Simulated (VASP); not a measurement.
# CsCrBr3 (Pm-3m) in VASP: a series of runs, part 2 of 2

VASP 6.6.1.

## Step 3: Relaxation of cell and atoms, PBE, collinear spin, ferromagnetic start

This run uses another cell than the first one, of 33.40 Å³/atom.

Input file INCAR:

```
SYSTEM = CsCrBr3
  ALGO = Normal
  EDIFF = 1E-7
  EDIFFG = -0.01
  ENCUT = 500
  GGA = PE
  GGA_COMPAT = .FALSE.
  IBRION = 2
  ISIF = 3
  ISMEAR = -1
  ISPIN = 2
  LASPH = .TRUE.
  LCHARG = .FALSE.
  LMAXMIX = 4
  LORBIT = 11
  LREAL = .FALSE.
  LWAVE = .FALSE.
  MAGMOM = 3.7 0 0 0 0
  NELM = 200
  NELMIN = 4
  NSW = 60
  PREC = Accurate
  SIGMA = 0.1
```

Input file KPOINTS:

```
k-points
0
G
  3 3 3
  0 0 0
```

Input file POSCAR:

```
CsCrBr3
1.0
    5.5069736500      0.0000000000      0.0000000000
    0.0000000000      5.5069736500      0.0000000000
    0.0000000000      0.0000000000      5.5069736500
Cr Br Cs
1 3 1
Direct
    0.0000000000      0.0000000000      0.0000000000
    0.5000000000      0.0000000000      0.0000000000
    0.0000000000      0.5000000000      0.0000000000
    0.0000000000      0.0000000000      0.5000000000
    0.5000000000      0.5000000000      0.5000000000
```

Potentials or basis: VASP PAW PBE potentials, release 64 (Cr_pv, Br, Cs_sv).

On the command line:

```sh
$ cat potpaw_PBE.64/Cr_pv/POTCAR potpaw_PBE.64/Br/POTCAR potpaw_PBE.64/Cs_sv/POTCAR > POTCAR
$ mpirun -np 1 vasp_std > vasp.out
```

OUTCAR:

```text
SYSTEM = CsCrBr3
   EDIFF = 1E-7
   EDIFFG = -0.01
   ENCUT = 500
   GGA = PE
   IBRION = 2
   ISIF = 3
   ISMEAR = -1
   ISPIN = 2
   LASPH = .TRUE.
   LORBIT = 11
   LREAL = .FALSE.
   NELM = 200
   NELMIN = 4
   NSW = 60
   PREC = Accurate

 ion  position               nearest neighbor table
   1  0.000  0.000  0.000-   2 2.75   3 2.75   4 2.75   4 2.75   3 2.75   2 2.75
   2  0.500  0.000  0.000-   1 2.75   1 2.75
   3  0.000  0.500  0.000-   1 2.75   1 2.75
   4  0.000  0.000  0.500-   1 2.75   1 2.75
   5  0.500  0.500  0.500-

  LATTYP: Found a simple cubic cell.
 ALAT       =     5.5069736500

  Lattice vectors:

 A1 = (   5.5069736500,   0.0000000000,   0.0000000000)
 A2 = (   0.0000000000,   5.5069736500,   0.0000000000)
 A3 = (   0.0000000000,   0.0000000000,   5.5069736500)

Analysis of symmetry for initial positions (statically):
=====================================================================
 Subroutine PRICEL returns:
 Original cell was already a primitive cell.

 Routine SETGRP: Setting up the symmetry group for a
 simple cubic supercell.

 Subroutine GETGRP returns: Found 48 space group operations
 (whereof 48 operations were pure point group operations)
 out of a pool of 48 trial point group operations.

The static configuration has the point symmetry O_h .

Analysis of symmetry for dynamics (positions and initial velocities):
=====================================================================
 Subroutine PRICEL returns:
 Original cell was already a primitive cell.

 Routine SETGRP: Setting up the symmetry group for a
 simple cubic supercell.

 Subroutine GETGRP returns: Found 48 space group operations
 (whereof 48 operations were pure point group operations)
 out of a pool of 48 trial point group operations.

The dynamic configuration has the point symmetry O_h .

Analysis of structural, dynamic, and magnetic symmetry:
=====================================================================
 Subroutine PRICEL returns:
 Original cell was already a primitive cell.

 Routine SETGRP: Setting up the symmetry group for a
 simple cubic supercell.

 Subroutine GETGRP returns: Found 48 space group operations
 (whereof 48 operations were pure point group operations)
 out of a pool of 48 trial point group operations.

The overall configuration has the point symmetry O_h .

 Subroutine INISYM returns: Found 48 space group operations
 (whereof 48 operations are pure point group operations),
 and found     1 'primitive' translations

----------------------------------------------------------------------------------------

                                     Primitive cell

  volume of cell :     167.0087

  direct lattice vectors                    reciprocal lattice vectors
     5.506973650  0.000000000  0.000000000     0.181587940  0.000000000  0.000000000
     0.000000000  5.506973650  0.000000000     0.000000000  0.181587940  0.000000000
     0.000000000  0.000000000  5.506973650     0.000000000  0.000000000  0.181587940

  length of vectors
     5.506973650  5.506973650  5.506973650     0.181587940  0.181587940  0.181587940

  position of ions in fractional coordinates (direct lattice)
     0.000000000  0.000000000  0.000000000
     0.500000000  0.000000000  0.000000000
     0.000000000  0.500000000  0.000000000
[... 51 lines left out ...]
 SYSTEM =  CsCrBr3
   PREC   = accura    normal or accurate (medium, high low for compatibility)
   ISTART =      0    job   : 0-new  1-cont  2-samecut
   ICHARG =      2    charge: 1-file 2-atom 10-const
   ISPIN  =      2    spin polarized calculation?
   LNONCOLLINEAR =      F non collinear calculations
   LSORBIT =      F    spin-orbit coupling
   LASPH  =      T    aspherical Exc in radial PAW
   ENCUT  =  500.0 eV  36.75 Ry    6.06 a.u.  10.04 10.04 10.04*2*pi/ulx,y,z
   NELM   =    200;   NELMIN=  4; NELMDL= -5     # of ELM steps
   EDIFF  = 0.1E-06   stopping-criterion for ELM
   LREAL  =      F    real-space projection
   EDIFFG = -.1E-01   stopping-criterion for IOM
   NSW    =     60    number of steps for IOM
   IBRION =      2    ionic relax: 0-MD 1-quasi-New 2-CG
   NFREE  =      1    steps in history (QN), initial steepest desc. (CG)
   ISIF   =      3    stress and relaxation
   ISYM   =      2    0-nonsym 1-usesym 2-fastsym
   POTIM  = 0.5000    time-step for ionic-motion
   TEBEG  =    0.0;   TEEND  =   0.0 temperature during run
   PSTRESS=    0.0 pullay stress
   NELECT =      42.0000    total number of electrons
   NUPDOWN=      -1.0000    fix difference up-down
   EMIN   =  10.00;   EMAX   =-10.00  energy-range for DOS
   EFERMI =   0.00;   METHOD = LEGACY
   ISMEAR =    -1;   SIGMA  =   0.10  broadening in eV -4-tet -1-fermi 0-gaus
   EFERMI_NEDOS =   21; number of points for ismear=-14 and -15
   IALGO  =     38    algorithm
   IMIX   =      4    mixing-type and parameters
     AMIX     =   0.40;   BMIX     =  1.00
     AMIX_MAG =   1.60;   BMIX_MAG =  1.00
  volume/ion in A,a.u.               =      33.40       225.41
  Fermi-wavevector in a.u.,A,eV,Ry     =   1.033344  1.952737 14.528299  1.067800
  Thomas-Fermi vector in A             =   2.167586
   LORBIT       =     11    0 simple, 1 ext, 2 COOP (PROOUT), +10 PAW based schemes
   GGA     = PE    functional components
   LHFCALC =     F    Hartree Fock is set to
   AEXX    =    0.0000 exact exchange contribution
   IVDW    =     0    specifies the selected vdW correction
   LEPSILON=     F    determine dielectric tensor
   LRPA    =     F    only Hartree local field effects (RPA)
 conjugate gradient relaxation of ions
 spin polarized calculation
  energy-cutoff  :      500.00
  volume of cell :      167.01
 maximum number of plane-waves:      4254
   NGX = 21   NGY = 21   NGZ = 21

--------------------------------------- Ionic step        1  -------------------------------------------

 number of electron      42.0000003 magnetization       4.0000005

 Free energy of the ion-electron system (eV)
  ---------------------------------------------------
  ext. energy  EPLUGINS =         0.00000000
  ---------------------------------------------------
  free energy    TOTEN  =       -20.97915804 eV

  energy without entropy =      -20.96268544  energy(sigma->0) =      -20.97092174

------------------------ aborting loop because EDIFF is reached ----------------------------------------

  FORCE on cell =-STRESS in cart. coord.  units (eV):
  Direction    XX          YY          ZZ          XY          YZ          ZX
  --------------------------------------------------------------------------------------
  -------------------------------------------------------------------------------------
  Total       -1.9841884     -1.9841884     -1.9841884     -0.0000000     -0.0000000      0.0000000
  in kB      -19.0350702    -19.0350702    -19.0350702     -0.0000000     -0.0000000      0.0000000
  external PRESSURE =     -19.0350702 kB  Pullay stress =       0.0000000 kB
[... 65 lines left out ...]
--------------------------------------- Ionic step        3  -------------------------------------------

 number of electron      41.9999988 magnetization       3.9999994

 Free energy of the ion-electron system (eV)
  ---------------------------------------------------
  ext. energy  EPLUGINS =         0.00000000
  ---------------------------------------------------
  free energy    TOTEN  =       -21.06037636 eV

  energy without entropy =      -21.04426296  energy(sigma->0) =      -21.05231966

 E-fermi :   2.6305     XC(G=0):  -8.5971

 val. band max:        1.9065462989   @ k =   0.3333   0.0000   0.0000
 cond. band min:       2.9425538041   @ k =   0.3333   0.3333   0.3333
 fundamental gap:      1.0360075052
 Fermi energy:         2.6304698514

 spin component 1

 k-point     1 :       0.0000    0.0000    0.0000
  band No.  band energies     occupation
      1     -41.9112      1.00000
      2     -41.9112      1.00000
      3     -41.9112      1.00000
      4     -18.8098      1.00000
      5     -13.0524      1.00000
      6     -12.4305      1.00000
[... 109 lines left out ...]
     26       7.3799      0.00000
     27       7.3799      0.00000
 Fermi energy:         2.6304698514

 spin component 2

 k-point     1 :       0.0000    0.0000    0.0000
  band No.  band energies     occupation
      1     -38.1558      1.00000
      2     -38.1558      1.00000
      3     -38.1558      1.00000
      4     -18.8086      1.00000
      5     -13.0436      1.00000
      6     -12.4464      1.00000
[... 141 lines left out ...]
  FREE ENERGIE OF THE ION-ELECTRON SYSTEM (eV)
  ---------------------------------------------------
  free  energy   TOTEN  =       -21.0603763623 eV

  energy  without entropy=      -21.0442629650  energy(sigma->0) =      -21.05231966

 reached required accuracy - stopping structural energy minimisation

 total charge

# of ion       s       p       d       tot
------------------------------------------
    1        0.187   6.120   4.094  10.401
    2        1.607   3.264   0.014   4.885
    3        1.607   3.264   0.014   4.885
    4        1.607   3.264   0.014   4.885
    5        1.833   4.712   0.026   6.571
--------------------------------------------------
tot          6.840  20.624   4.161  31.626

 magnetization (x)

# of ion       s       p       d       tot
------------------------------------------
    1        0.050   0.020   3.652   3.721
    2        0.003  -0.035   0.008  -0.024
    3        0.003  -0.035   0.008  -0.024
    4        0.003  -0.035   0.008  -0.024
    5        0.000   0.001   0.001   0.001
--------------------------------------------------
tot          0.060  -0.086   3.677   3.651
```

Run time: 1.7 min. Hardware: 1 thread of AMD EPYC 7R13 (Zen 3), shared host; peak memory 0.26 GiB.

What came out:

- Free energy: -21.0604 eV
- Relaxed volume: 30.90 Å³/atom
- Relaxed cell: a = 5.366 Å, b = 5.366 Å, c = 5.366 Å, α = 90.00°, β = 90.00°, γ = 90.00°
- Space group after relaxing (to 0.1 Å): Pm-3m (No. 221)
- Energy gained by relaxing: 16.2 meV/atom
- Ionic steps: 3
- Pressure after relaxing: 0.0 GPa
- Band gap on the k mesh: zero (filled and empty bands overlap)
- Net moment: 4.00 μB per cell
- Site moments: Cr +3.72; Br -0.02; Cs +0.00 μB
- Valence electrons inside the program's atomic spheres: Cr 10.40; Br 4.88; Cs 6.57

The path:
```tsv
step	energy change (eV)	largest force (eV/Å)	pressure (GPa)	volume (Å³)
1	0.0000	0.0000	-1.90	167.01
2	-0.0752	0.0000	-0.58	157.60
3	-0.0812	0.0000	-0.03	154.48
```

Final structure:
```
CELL_PARAMETERS angstrom
5.36565 0.00000 0.00000
0.00000 5.36565 0.00000
0.00000 0.00000 5.36565
ATOMIC_POSITIONS crystal
Cr 0.00000 0.00000 0.00000
Br 0.50000 0.00000 0.00000
Br 0.00000 0.50000 0.00000
Br 0.00000 0.00000 0.50000
Cs 0.50000 0.50000 0.50000
```

Levels at points of the mesh, in eV from the Fermi level:
Spin up:
| k point | band 21 | band 22 | band 23 | band 24 | band 25 | band 26 |
| --- | --- | --- | --- | --- | --- | --- |
| (0.00, 0.00, 0.00) | -1.86 | -1.86 | -1.26 | -1.26 | 1.16 | 3.27 |
Spin down:
```
           k point  band 15  band 16  band 17  band 18  band 19  band 20  band 21  band 22  band 23  band 24
(0.00, 0.00, 0.00)    -2.81    -2.81    -2.36    -2.36    -2.36     1.38     1.38     1.38     1.60     1.60
```

Caveat: the k points lie up to 0.39 Å⁻¹ apart in the final cell, too coarse for converged energies and pressures of a metal; spin-orbit coupling is left out, which moves the levels of the heavy elements; semilocal functionals often make such compounds metallic where correlation or magnetic order opens a gap, which also shifts bond lengths.
